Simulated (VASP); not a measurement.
**BP in VASP: how settings move the PBE single point**

Aim: see what changed inputs do to the PBE single point of zincblende BP, under +1.0 % equal strain in all directions.

Program: VASP 6.6.1. PAW datasets, plane waves. The values are computed, spin-unpolarised, and not measurements.

### 1 The system as given

The cell comes from an earlier relaxation with r2SCAN in another program.

Space group F-43m (No. 216), cubic; conventional cell a = 4.582 Å, 12.02 Å³ an atom. Near B stand 4 P at 1.98 Å; near P stand 4 B at 1.98 Å.

Structure file:

```cif
data_structure
_symmetry_space_group_name_H-M 'P 1'
_symmetry_Int_Tables_number 1
_cell_length_a 3.2400
_cell_length_b 3.2400
_cell_length_c 3.2400
_cell_angle_alpha 60.000
_cell_angle_beta 60.000
_cell_angle_gamma 60.000
_cell_volume 24.05
loop_
_atom_site_label
_atom_site_type_symbol
_atom_site_fract_x
_atom_site_fract_y
_atom_site_fract_z
_atom_site_occupancy
B1 B 0.00000 0.00000 0.00000 1
P1 P 0.25000 0.25000 0.25000 1
```

### 2 Baseline

Contents of INCAR:

```
ENCUT = 520.000000
SIGMA = 0.020000
EDIFF = 1.00e-07
GGA = PE
PREC = Accurate
IBRION = -1
ISIF = 2
ISMEAR = -1
NBANDS = 11
NELM = 120
NSW = 0
LASPH = .TRUE.
LCHARG = .FALSE.
LWAVE = .FALSE.
LREAL = .FALSE.
```

Contents of KPOINTS:

```
KPOINTS created by Atomic Simulation Environment
0
Gamma
10 10 10
0 0 0
```

Contents of POSCAR:

```
B  P
 1.0000000000000000
     0.0000000000000000    2.2909988256000000    2.2909988256000000
     2.2909988256000000    0.0000000000000000    2.2909988256000000
     2.2909988256000000    2.2909988256000000    0.0000000000000000
 B   P
   1   1
Cartesian
  0.0000000000000000  0.0000000000000000  0.0000000000000000
  1.1454994128000000  1.1454994128000000  1.1454994128000000
```

A file KPOINTS_OPT adds named points for the levels; it doesn't enter the self-consistent loop.

Potentials: the recommended PBE PAW datasets, 8 valence electrons.

Started as:

```sh
$ mpirun -np 1 vasp_std
```

The closing lines of the self-consistent loop in OSZICAR:

```text
DAV:  12    -0.129247158856E+02   -0.10681E-05   -0.45027E-06  1169   0.104E-02    0.123E-02
DAV:  13    -0.129247157613E+02    0.12436E-06   -0.11584E-07   963   0.225E-03    0.530E-03
DAV:  14    -0.129247158290E+02   -0.67749E-07   -0.39287E-08   583   0.115E-03
   1 F= -.12924716E+02 E0= -.12924716E+02  d E =-.496704E-12
```

Run time: 8.3 s. Hardware: 1 MPI rank of Intel Xeon Platinum 8488C, shared host; peak memory 0.14 GiB.

Values of the reference: energy (σ→0) -12.9247 eV, pressure -3.63 GPa, gap on the mesh 1.28 eV.

### 3 Variant 1

INCAR, as its differences from that of step 2:

```diff
@@ -15 +15,2 @@
 LREAL = .FALSE.
+NELECT = 7
```

KPOINTS is that of step 2.

POSCAR is that of step 2.

Started as:

```sh
$ mpirun -np 1 vasp_std
```

Standard output, without the iteration lines:

```text
POSCAR found type information on POSCAR B P
 POSCAR found :  2 types and       2 ions
 LDA part: xc-table for (Slater+PW92), standard interpolation
 POSCAR, INCAR and KPOINTS ok, starting setup
 FFT: planning ... GRIDC
 FFT: planning ... GRID_SOFT
 FFT: planning ... GRID
 WAVECAR not read
 entering main loop
 the old and the new charge density differ
    0.621E+00
```

OSZICAR:

```text
N       E                     dE             d eps       ncg     rms          rms(c)
DAV:   1    -0.981493349940E+00   -0.98149E+00   -0.30720E+03  1034   0.516E+02
DAV:   2    -0.178330988174E+02   -0.16852E+02   -0.16240E+02  1371   0.911E+01
DAV:   3    -0.183184739613E+02   -0.48538E+00   -0.48394E+00  1305   0.133E+01
DAV:   4    -0.183203008228E+02   -0.18269E-02   -0.18267E-02  1185   0.973E-01
DAV:   5    -0.183203115889E+02   -0.10766E-04   -0.10766E-04  1287   0.723E-02    0.621E+00
DAV:   6    -0.184737026874E+02   -0.15339E+00   -0.59250E-01  1172   0.303E+00    0.294E+00
DAV:   7    -0.184494808471E+02    0.24222E-01   -0.15060E-01  1210   0.173E+00    0.714E-01
DAV:   8    -0.184483299126E+02    0.11509E-02   -0.51167E-03  1197   0.472E-01    0.214E-01
DAV:   9    -0.184483270252E+02    0.28874E-05   -0.52409E-04  1225   0.149E-01    0.336E-02
DAV:  10    -0.184483324706E+02   -0.54454E-05   -0.36255E-05  1218   0.297E-02    0.251E-02
DAV:  11    -0.184483354848E+02   -0.30142E-05   -0.87641E-06  1145   0.177E-02    0.195E-03
DAV:  12    -0.184483355967E+02   -0.11196E-06   -0.12999E-07  1242   0.246E-03    0.124E-03
DAV:  13    -0.184483357543E+02   -0.15761E-06   -0.60096E-08   774   0.146E-03    0.402E-04
DAV:  14    -0.184483357571E+02   -0.27101E-08   -0.23255E-09   562   0.322E-04
   1 F= -.18448336E+02 E0= -.18447779E+02  d E =-.111387E-02
```

OUTCAR, selected sections:

```text
k-points           NKPTS =     47   k-points in BZ     NKDIM =     47   number of bands    NBANDS=     11

   NELECT =       7.0000    total number of electrons

   dimension x,y,z NGX =    24 NGY =   24 NGZ =   24
   dimension x,y,z NGXF=    48 NGYF=   48 NGZF=   48

  energy-cutoff  :      520.00
  volume of cell :       24.05
      direct lattice vectors                 reciprocal lattice vectors
     0.000000000  2.290998826  2.290998826    -0.218245420  0.218245420  0.218245420
     2.290998826  0.000000000  2.290998826     0.218245420 -0.218245420  0.218245420
     2.290998826  2.290998826  0.000000000     0.218245420  0.218245420 -0.218245420

 k-points in reciprocal lattice and weights: KPOINTS created by Atomic Simulation Env
   0.00000000  0.00000000  0.00000000       0.001
   0.10000000  0.00000000  0.00000000       0.008
   0.20000000  0.00000000  0.00000000       0.008
   0.30000000  0.00000000  0.00000000       0.008
   0.40000000  0.00000000  0.00000000       0.008
   0.50000000  0.00000000  0.00000000       0.004
   0.10000000  0.10000000  0.00000000       0.006
   0.20000000  0.10000000  0.00000000       0.024
[... 39 more k-points ...]

 E-fermi :   4.7049

 k-point     1 :       0.0000    0.0000    0.0000
  band No.  band energies     occupation
      1      -8.0244      2.00000
      2       6.8494      0.00000
      3       6.8494      0.00000
      4       6.8494      0.00000
      5      10.5588      0.00000
      6      10.5588      0.00000
      7      10.5588      0.00000
      8      13.8459      0.00000
      9      19.1768      0.00000
     10      19.3853      0.00000
     11      19.3853      0.00000

 k-point     2 :       0.1000    0.0000    0.0000
  band No.  band energies     occupation
      1      -7.8523      2.00000
      2       5.6604      0.00000
      3       6.5897      0.00000
      4       6.5897      0.00000
      5      10.9225      0.00000
      6      10.9284      0.00000
      7      10.9284      0.00000
      8      14.3997      0.00000
      9      18.8118      0.00000
     10      18.8118      0.00000
     11      19.6837      0.00000

 k-point     3 :       0.2000    0.0000    0.0000
  band No.  band energies     occupation
      1      -7.3441      2.00000
      2       3.4583      2.00000
      3       6.0755      0.00000
      4       6.0755      0.00000
      5      11.0594      0.00000
      6      11.6231      0.00000
      7      11.6231      0.00000
      8      15.7196      0.00000
      9      18.2719      0.00000
     10      18.2719      0.00000
     11      20.4900      0.00000

 k-point     4 :       0.3000    0.0000    0.0000
  band No.  band energies     occupation
      1      -6.5339      2.00000
      2       1.2236      2.00000
      3       5.6104      0.00000
      4       5.6104      0.00000
      5      10.9389      0.00000
      6      12.0236      0.00000
      7      12.0236      0.00000
      8      16.9494      0.00000
      9      18.7653      0.00000
     10      18.7653      0.00000
     11      20.6461      0.00000

[... the tables of k-points 5 to 47 left out ...]

  Total      -11.1075684    -11.1075684    -11.1075684      0.0000000      0.0000000     -0.0000000
  in kB     -739.9885219   -739.9885219   -739.9885219      0.0000000      0.0000000     -0.0000000
  external PRESSURE =    -739.9885219 kB  Pullay stress =       0.0000000 kB

 POSITION                                       TOTAL-FORCE (eV/Angst)
 -----------------------------------------------------------------------------------
      0.00000      0.00000      0.00000         0.000000      0.000000      0.000000
      1.14550      1.14550      1.14550        -0.000000     -0.000000     -0.000000
 -----------------------------------------------------------------------------------
    total drift:                                0.000000      0.000000      0.000000

  FREE ENERGIE OF THE ION-ELECTRON SYSTEM (eV)
  ---------------------------------------------------
  free  energy   TOTEN  =       -18.4483357571 eV

  energy  without entropy=      -18.4472218915  energy(sigma->0) =      -18.44777882
```

Wall time 9.1 s (1 MPI rank of Intel Xeon Platinum 8488C, shared host); peak memory 0.14 GiB.

Changed: NELECT = 7. The run ends normally. Its total energy is on another scale than the reference's; the pressure goes from -3.6 to -74.0 GPa. The pressure of a charged cell depends on the background and is no physical response. The cell is charged, with a uniform background to balance it.

### 4 Variant 2

Contents of INCAR:

```
ENCUT = 520.000000
SIGMA = 0.020000
EDIFF = 1.00e-07
PREC = Accurate
IBRION = -1
ISIF = 2
ISMEAR = -1
NBANDS = 11
NSW = 0
LASPH = .TRUE.
LCHARG = .FALSE.
LWAVE = .FALSE.
LREAL = .FALSE.
GGA = 91
NELMIN = 8
NELM = 100
```

KPOINTS is that of step 2.

POSCAR is that of step 2.

Started as:

```sh
$ mpirun -np 1 vasp_std
```

Printed to the terminal (iteration lines stand in OSZICAR):

```text
POSCAR found type information on POSCAR B P
 POSCAR found :  2 types and       2 ions
 -----------------------------------------------------------------------------
|                                                                             |
|                                                                             |
|     You enforced a specific xc type in the INCAR file but a different       |
|     I HOPE YOU KNOW WHAT YOU ARE DOING!                                     |
|                                                                             |
 -----------------------------------------------------------------------------

 LDA part: xc-table for (Slater(with rela. corr.)+CA(PZ))
 , standard interpolation
 POSCAR, INCAR and KPOINTS ok, starting setup
 FFT: planning ... GRIDC
 FFT: planning ... GRID_SOFT
 FFT: planning ... GRID
 WAVECAR not read
 entering main loop
```

OSZICAR:

```text
N       E                     dE             d eps       ncg     rms          rms(c)
DAV:   1     0.914491557114E+01    0.91449E+01   -0.39955E+03  1034   0.655E+02
DAV:   2    -0.129131239848E+02   -0.22058E+02   -0.20917E+02  1363   0.107E+02
DAV:   3    -0.135694170416E+02   -0.65629E+00   -0.65464E+00  1308   0.162E+01
DAV:   4    -0.135718516212E+02   -0.24346E-02   -0.24343E-02  1185   0.119E+00
DAV:   5    -0.135718658742E+02   -0.14253E-04   -0.14253E-04  1290   0.888E-02    0.662E+00
DAV:   6    -0.130173691471E+02    0.55450E+00   -0.12938E+00  1157   0.482E+00    0.356E+00
DAV:   7    -0.129322522506E+02    0.85117E-01   -0.20932E-01  1283   0.226E+00    0.126E+00
DAV:   8    -0.129243673932E+02    0.78849E-02   -0.26376E-02  1202   0.902E-01    0.195E-01
DAV:   9    -0.129246155842E+02   -0.24819E-03   -0.68425E-04  1203   0.177E-01    0.130E-01
DAV:  10    -0.129247571186E+02   -0.14153E-03   -0.21037E-04  1146   0.898E-02    0.276E-02
DAV:  11    -0.129247647233E+02   -0.76047E-05   -0.80312E-06  1337   0.188E-02    0.328E-02
DAV:  12    -0.129247654981E+02   -0.77473E-06   -0.42351E-06  1154   0.956E-03    0.142E-02
DAV:  13    -0.129247654224E+02    0.75650E-07   -0.11641E-07   891   0.231E-03
   1 F= -.12924765E+02 E0= -.12924765E+02  d E =-.337030E-12
```

OUTCAR, selected sections:

```text
k-points           NKPTS =     47   k-points in BZ     NKDIM =     47   number of bands    NBANDS=     11

   NELECT =       8.0000    total number of electrons

   dimension x,y,z NGX =    24 NGY =   24 NGZ =   24
   dimension x,y,z NGXF=    48 NGYF=   48 NGZF=   48

  energy-cutoff  :      520.00
  volume of cell :       24.05
      direct lattice vectors                 reciprocal lattice vectors
     0.000000000  2.290998826  2.290998826    -0.218245420  0.218245420  0.218245420
     2.290998826  0.000000000  2.290998826     0.218245420 -0.218245420  0.218245420
     2.290998826  2.290998826  0.000000000     0.218245420  0.218245420 -0.218245420

 k-points in reciprocal lattice and weights: KPOINTS created by Atomic Simulation Env
   0.00000000  0.00000000  0.00000000       0.001
   0.10000000  0.00000000  0.00000000       0.008
   0.20000000  0.00000000  0.00000000       0.008
   0.30000000  0.00000000  0.00000000       0.008
   0.40000000  0.00000000  0.00000000       0.008
   0.50000000  0.00000000  0.00000000       0.004
   0.10000000  0.10000000  0.00000000       0.006
   0.20000000  0.10000000  0.00000000       0.024
[... 39 more k-points ...]

 E-fermi :   7.4999

 k-point     1 :       0.0000    0.0000    0.0000
  band No.  band energies     occupation
      1      -8.1323      2.00000
      2       7.0427      2.00000
      3       7.0427      2.00000
      4       7.0427      2.00000
      5      10.4319      0.00000
      6      10.4319      0.00000
      7      10.4319      0.00000
      8      13.9876      0.00000
      9      18.3641      0.00000
     10      19.1490      0.00000
     11      19.1490      0.00000

 k-point     2 :       0.1000    0.0000    0.0000
  band No.  band energies     occupation
      1      -7.9566      2.00000
      2       5.7689      2.00000
      3       6.7579      2.00000
      4       6.7579      2.00000
      5      10.8273      0.00000
      6      10.8273      0.00000
      7      10.8329      0.00000
      8      14.5361      0.00000
      9      18.4791      0.00000
     10      18.4791      0.00000
     11      18.9172      0.00000

 k-point     3 :       0.2000    0.0000    0.0000
  band No.  band energies     occupation
      1      -7.4367      2.00000
      2       3.4768      2.00000
      3       6.2139      2.00000
      4       6.2139      2.00000
      5      10.9759      0.00000
      6      11.5343      0.00000
      7      11.5343      0.00000
      8      15.7866      0.00000
      9      17.8848      0.00000
     10      17.8848      0.00000
     11      19.7721      0.00000

 k-point     4 :       0.3000    0.0000    0.0000
  band No.  band energies     occupation
      1      -6.6034      2.00000
      2       1.1717      2.00000
      3       5.7353      2.00000
      4       5.7353      2.00000
      5      10.8520      0.00000
      6      11.8805      0.00000
      7      11.8805      0.00000
      8      16.8173      0.00000
      9      18.4241      0.00000
     10      18.4241      0.00000
     11      19.9933      0.00000

[... the tables of k-points 5 to 47 left out ...]

  Total       -0.5167925     -0.5167925     -0.5167925      0.0000000      0.0000000     -0.0000000
  in kB      -34.4288212    -34.4288212    -34.4288212      0.0000000      0.0000000     -0.0000000
  external PRESSURE =     -34.4288212 kB  Pullay stress =       0.0000000 kB

 POSITION                                       TOTAL-FORCE (eV/Angst)
 -----------------------------------------------------------------------------------
      0.00000      0.00000      0.00000         0.000000      0.000000      0.000000
      1.14550      1.14550      1.14550        -0.000000     -0.000000     -0.000000
 -----------------------------------------------------------------------------------
    total drift:                                0.000000      0.000000      0.000000

  FREE ENERGIE OF THE ION-ELECTRON SYSTEM (eV)
  ---------------------------------------------------
  free  energy   TOTEN  =       -12.9247654224 eV

  energy  without entropy=      -12.9247654224  energy(sigma->0) =      -12.92476542
```

Run time: 5.8 s. Hardware: 1 MPI rank of Intel Xeon Platinum 8488C, shared host; peak memory 0.13 GiB.

Changed: GGA = 91, NELMIN = 8, NELM = 100. The run ends normally. Its total energy is on another scale than the reference's; the gap on the mesh goes from 1.28 to 1.31 eV. The functional is now PW91, on datasets made with PBE.

[end of part 1 of 2]
